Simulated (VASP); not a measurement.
# Au in VASP: single point with PBEsol

Aim: the single point of Au with PBEsol.

Program: VASP 6.6.1. These are calculated values, not measurements. Logs are shortened: lines on timing, memory, paths and dates and some standing lists are left out, and cuts for length are marked.

### Step 1. The structure

The cell holds a slab with vacuum, 4 atoms: a = 2.885 Å, b = 2.885 Å, c = 24.120 Å, α = 90.00°, β = 90.00°, γ = 90.00°.

The cell was built by a generator and needn't be a form met in nature.

### Step 2. Single point, PBEsol

The input, INCAR:

```
SYSTEM = Au
PREC = Accurate
ENCUT = 520
EDIFF = 1E-7
ISMEAR = -1
SIGMA = 0.1
LREAL = .False.
LASPH = .True.
NELM = 60
ALGO = Normal
ISIF = 2
LWAVE = .False.
LCHARG = .False.
LDIPOL = .True.
IDIPOL = 3
DIPOL = 0.5 0.5 0.500
GGA = PS
NBANDS = 30
```

The input, KPOINTS:

```
regular mesh
0
Gamma
  10 10 1
  0 0 0
```

The input, POSCAR:

```
Au
1.0
    2.8849956672      0.0000000000      0.0000000000
    0.0000000000      2.8849956672      0.0000000000
    0.0000000000      0.0000000000     24.1200000000
Au
4
Direct
    0.5000000000      0.5000000000      0.3731343284
    0.0000000000      0.0000000000      0.4577114428
    0.5000000000      0.5000000000      0.5424011640
    0.0000000000      0.0000000000      0.6257911563
```

Potentials or basis: VASP PAW PBE potentials, release 64 (Au).

On the command line:

```bash
> cat potpaw_PBE.64/Au/POTCAR > POTCAR
> mpirun -np 1 vasp_std > vasp.out
```

OUTCAR:

```text
SYSTEM = Au
   PREC = Accurate
   ENCUT = 520
   EDIFF = 1E-7
   ISMEAR = -1
   LREAL = .False.
   LASPH = .True.
   NELM = 60
   ISIF = 2
   GGA = PS

 ion  position               nearest neighbor table
   1  0.500  0.500  0.373-   2 2.88   2 2.88   2 2.88   2 2.88
   2  0.000  0.000  0.458-   1 2.88   1 2.88   1 2.88   1 2.88   3 2.89   3 2.89   3 2.89   3 2.89

   3  0.500  0.500  0.542-   4 2.86   4 2.86   4 2.86   4 2.86   2 2.89   2 2.89   2 2.89   2 2.89

   4  0.000  0.000  0.626-   3 2.86   3 2.86   3 2.86   3 2.86

  LATTYP: Found a simple tetragonal cell.
 ALAT       =     2.8849956672
 C/A-ratio  =     8.3604978247

  Lattice vectors:

 A1 = (   2.8849956672,   0.0000000000,   0.0000000000)
 A2 = (   0.0000000000,   2.8849956672,   0.0000000000)
 A3 = (   0.0000000000,   0.0000000000,  24.1200000000)

Analysis of symmetry for initial positions (statically):
=====================================================================
 Subroutine PRICEL returns:
 Original cell was already a primitive cell.

 Routine SETGRP: Setting up the symmetry group for a
 simple tetragonal supercell.

 Subroutine GETGRP returns: Found  8 space group operations
 (whereof  8 operations were pure point group operations)
 out of a pool of 16 trial point group operations.

The static configuration has the point symmetry C_4v.

Analysis of symmetry for dynamics (positions and initial velocities):
=====================================================================
 Subroutine PRICEL returns:
 Original cell was already a primitive cell.

 Routine SETGRP: Setting up the symmetry group for a
 simple tetragonal supercell.

 Subroutine GETGRP returns: Found  8 space group operations
 (whereof  8 operations were pure point group operations)
 out of a pool of 16 trial point group operations.

The dynamic configuration has the point symmetry C_4v.

 Subroutine INISYM returns: Found  8 space group operations
 (whereof  8 operations are pure point group operations),
 and found     1 'primitive' translations

----------------------------------------------------------------------------------------

                                     Primitive cell

  volume of cell :     200.7556

  direct lattice vectors                    reciprocal lattice vectors
     2.884995667  0.000000000  0.000000000     0.346620971  0.000000000  0.000000000
     0.000000000  2.884995667  0.000000000     0.000000000  0.346620971  0.000000000
     0.000000000  0.000000000 24.120000000     0.000000000  0.000000000  0.041459370

  length of vectors
     2.884995667  2.884995667 24.120000000     0.346620971  0.346620971  0.041459370

  position of ions in fractional coordinates (direct lattice)
     0.500000000  0.500000000  0.373134328
     0.000000000  0.000000000  0.457711443
     0.500000000  0.500000000  0.542401164
     0.000000000  0.000000000  0.625791156

  ion indices of the primitive-cell ions
   primitive index   ion index
                 1           1
                 2           2
                 3           3
                 4           4

----------------------------------------------------------------------------------------

 KPOINTS: regular mesh

Automatic generation of k-mesh.
 Grid dimensions read from file:
 generate k-points for:   10   10    1

 Generating k-lattice:

  Cartesian coordinates                     Fractional coordinates (reciprocal lattice)
     0.034662097  0.000000000  0.000000000     0.100000000  0.000000000  0.000000000
     0.000000000  0.034662097  0.000000000     0.000000000  0.100000000  0.000000000
     0.000000000  0.000000000  0.041459370     0.000000000  0.000000000  1.000000000

  Length of vectors
     0.034662097  0.034662097  0.041459370

  Shift w.r.t. Gamma in fractional coordinates (k-lattice)
     0.000000000  0.000000000  0.000000000

 Subroutine IBZKPT returns following result:
 ===========================================

 Found     21 irreducible k-points:

 Following reciprocal coordinates:
            Coordinates               Weight
  0.000000  0.000000  0.000000      1.000000
  0.100000  0.000000  0.000000      4.000000
  0.200000  0.000000  0.000000      4.000000
  0.300000  0.000000  0.000000      4.000000
  0.400000  0.000000  0.000000      4.000000
  0.500000  0.000000  0.000000      2.000000
[... 13 lines left out ...]
  0.500000  0.400000  0.000000      4.000000
  0.500000  0.500000  0.000000      1.000000
   k-points           NKPTS =     21   k-points in BZ     NKDIM =     21   number of bands    NBANDS=     30
   number of dos      NEDOS =    301   number of ions     NIONS =      4
   total plane-waves  NPLWV = 103680
   dimension x,y,z NGX =    24 NGY =   24 NGZ =  180
   dimension x,y,z NGXF=    48 NGYF=   48 NGZF=  360
   ions per type =               4
   NGX,Y,Z   is equivalent  to a cutoff of  13.83, 13.83, 12.41 a.u.
   NGXF,Y,Z  is equivalent  to a cutoff of  27.66, 27.66, 24.81 a.u.
 SYSTEM =  Au
   PREC   = accura    normal or accurate (medium, high low for compatibility)
   ISTART =      0    job   : 0-new  1-cont  2-samecut
   ICHARG =      2    charge: 1-file 2-atom 10-const
   ISPIN  =      1    spin polarized calculation?
   LNONCOLLINEAR =      F non collinear calculations
   LSORBIT =      F    spin-orbit coupling
   LASPH  =      T    aspherical Exc in radial PAW
   ENCUT  =  520.0 eV  38.22 Ry    6.18 a.u.   5.36  5.36 44.85*2*pi/ulx,y,z
   NELM   =     60;   NELMIN=  2; NELMDL= -5     # of ELM steps
   EDIFF  = 0.1E-06   stopping-criterion for ELM
   LREAL  =      F    real-space projection
   EDIFFG = 0.1E-05   stopping-criterion for IOM
   NSW    =      0    number of steps for IOM
   IBRION =     -1    ionic relax: 0-MD 1-quasi-New 2-CG
   NFREE  =      0    steps in history (QN), initial steepest desc. (CG)
   ISIF   =      2    stress and relaxation
   ISYM   =      2    0-nonsym 1-usesym 2-fastsym
   POTIM  = 0.5000    time-step for ionic-motion
   TEBEG  =    0.0;   TEEND  =   0.0 temperature during run
   PSTRESS=    0.0 pullay stress
   NELECT =      44.0000    total number of electrons
   NUPDOWN=      -1.0000    fix difference up-down
   EMIN   =  10.00;   EMAX   =-10.00  energy-range for DOS
   EFERMI =   0.00;   METHOD = LEGACY
   ISMEAR =    -1;   SIGMA  =   0.10  broadening in eV -4-tet -1-fermi 0-gaus
   EFERMI_NEDOS =   21; number of points for ismear=-14 and -15
   IALGO  =     38    algorithm
   IMIX   =      4    mixing-type and parameters
     AMIX     =   0.40;   BMIX     =  1.00
     AMIX_MAG =   1.60;   BMIX_MAG =  1.00
  volume/ion in A,a.u.               =      50.19       338.69
  Fermi-wavevector in a.u.,A,eV,Ry     =   0.987044  1.865243 13.255556  0.974256
  Thomas-Fermi vector in A             =   2.118469
   LORBIT       =      0    0 simple, 1 ext, 2 COOP (PROOUT), +10 PAW based schemes
   GGA     = PS    functional components
   LHFCALC =     F    Hartree Fock is set to
   AEXX    =    0.0000 exact exchange contribution
   IVDW    =     0    specifies the selected vdW correction
   LEPSILON=     F    determine dielectric tensor
   LRPA    =     F    only Hartree local field effects (RPA)
 non-spin polarized calculation
  energy-cutoff  :      520.00
  volume of cell :      200.76
 maximum number of plane-waves:      5459
 NGX is ok and might be reduce to    24
   NGX = 11   NGY = 11   NGZ = 89

 dipolmoment           0.000000      0.000000      0.040818 electrons x Angstroem

 number of electron      44.0000006 magnetization

 dipolmoment           0.000000      0.000000     -0.000631 electrons x Angstroem

 Free energy of the ion-electron system (eV)
  ---------------------------------------------------
  ext. energy  EPLUGINS =         0.00000000
  ---------------------------------------------------
  free energy    TOTEN  =       -14.46607161 eV

  energy without entropy =      -14.42193796  energy(sigma->0) =      -14.44400478

 E-fermi :  -0.2933     XC(G=0):  -5.0740

 val. band max:       -0.3251078374   @ k =   0.1000   0.0000   0.0000
 cond. band min:      -0.2650813244   @ k =   0.5000   0.1000   0.0000
 fundamental gap:      0.0600265130
 Fermi energy:        -0.2932759004

 k-point     1 :       0.0000    0.0000    0.0000
  band No.  band energies     occupation
      1      -9.6216      2.00000
      2      -8.0444      2.00000
      3      -7.0039      2.00000
      4      -6.8172      2.00000
      5      -6.6829      2.00000
      6      -6.1325      2.00000
[... 22 lines left out ...]
     29       6.3318      0.00000
     30       7.9122      0.00000

 k-point     2 :       0.1000    0.0000    0.0000
  band No.  band energies     occupation
      1      -9.4011      2.00000
      2      -7.8628      2.00000
      3      -6.8655      2.00000
      4      -6.6768      2.00000
      5      -6.5296      2.00000
      6      -6.0133      2.00000
[... 22 lines left out ...]
     29       6.4407      0.00000
     30       8.0823      0.00000

 k-point     3 :       0.2000    0.0000    0.0000
  band No.  band energies     occupation
      1      -8.7938      2.00000
      2      -7.4770      2.00000
      3      -6.6085      2.00000
      4      -6.3903      2.00000
      5      -6.1817      2.00000
      6      -5.4500      2.00000
[... 22 lines left out ...]
     29       6.4206      0.00000
     30       7.3114      0.00000

 k-point     4 :       0.3000    0.0000    0.0000
  band No.  band energies     occupation
      1      -7.9958      2.00000
      2      -7.2487      2.00000
      3      -6.4314      2.00000
      4      -6.3128      2.00000
      5      -5.5555      2.00000
      6      -5.0078      2.00000
[... 517 lines left out ...]
     29       7.6269      0.00000
     30       7.7262      0.00000

 k-point    20 :       0.5000    0.4000    0.0000
  band No.  band energies     occupation
      1      -6.8788      2.00000
      2      -6.8525      2.00000
      3      -6.6010      2.00000
      4      -6.5953      2.00000
      5      -5.8087      2.00000
      6      -5.7664      2.00000
[... 22 lines left out ...]
     29       7.8485      0.00000
     30       7.8578      0.00000

 k-point    21 :       0.5000    0.5000    0.0000
  band No.  band energies     occupation
      1      -6.9936      2.00000
      2      -6.9655      2.00000
      3      -6.6674      2.00000
      4      -6.6674      2.00000
      5      -5.9237      2.00000
      6      -5.8786      2.00000
[... 22 lines left out ...]
     29       6.8926      0.00000
     30       6.8926      0.00000

------------------------ aborting loop because EDIFF is reached ----------------------------------------

 vacuum level on the upper side and lower side of the slab       (xc-potential included)        -0.048        -0.063

  FORCE on cell =-STRESS in cart. coord.  units (eV):
  Direction    XX          YY          ZZ          XY          YZ          ZX
  --------------------------------------------------------------------------------------
  -------------------------------------------------------------------------------------
  Total       -3.0035592     -3.0035592     -0.3897005      0.0000000      0.0000000     -0.0000000
  in kB      -23.9706135    -23.9706135     -3.1100971      0.0000000      0.0000000     -0.0000000
  external PRESSURE =     -17.0171080 kB  Pullay stress =       0.0000000 kB

 VOLUME and BASIS-vectors are now :
 -----------------------------------------------------------------------------
  energy-cutoff  :      520.00
  volume of cell :      200.76
      direct lattice vectors                 reciprocal lattice vectors
     2.884995667  0.000000000  0.000000000     0.346620971  0.000000000  0.000000000
     0.000000000  2.884995667  0.000000000     0.000000000  0.346620971  0.000000000
     0.000000000  0.000000000 24.120000000     0.000000000  0.000000000  0.041459370

 POSITION                                       TOTAL-FORCE (eV/Angst)
 -----------------------------------------------------------------------------------
      1.44250      1.44250      9.00000         0.000000      0.000000      0.136599
      0.00000      0.00000     11.04000        -0.000000     -0.000000     -0.122467
      1.44250      1.44250     13.08272         0.000000     -0.000000      0.000080
      0.00000      0.00000     15.09408         0.000000     -0.000000     -0.014212
 -----------------------------------------------------------------------------------
    total drift:                                0.000000     -0.000000      0.000073

  FREE ENERGIE OF THE ION-ELECTRON SYSTEM (eV)
  ---------------------------------------------------
  free  energy   TOTEN  =       -14.4660716076 eV

  energy  without entropy=      -14.4219379610  energy(sigma->0) =      -14.44400478

 vacuum level on the upper side and lower side of the slab         4.858         4.869
```

Wall time 1.9 min (1 thread of Intel Xeon Platinum 8488C (Sapphire Rapids), shared host); peak memory 0.34 GiB.

What came out:

| Quantity | Value |
| --- | --- |
| Free energy | -14.4661 eV |
| Largest force | 0.137 eV/Å |
| Band gap on the k mesh | none (metal or under the smearing width) |

Forces in eV/Å, atoms in the order of the input:
```
Au   0.000  0.000  0.137
Au   0.000  0.000 -0.122
Au   0.000  0.000  0.000
Au   0.000  0.000 -0.014
```

Caveat: the PAW data sets were made with another functional, which shifts forces and pressure a little. Spin-orbit coupling is left out, which matters for the levels of Au.
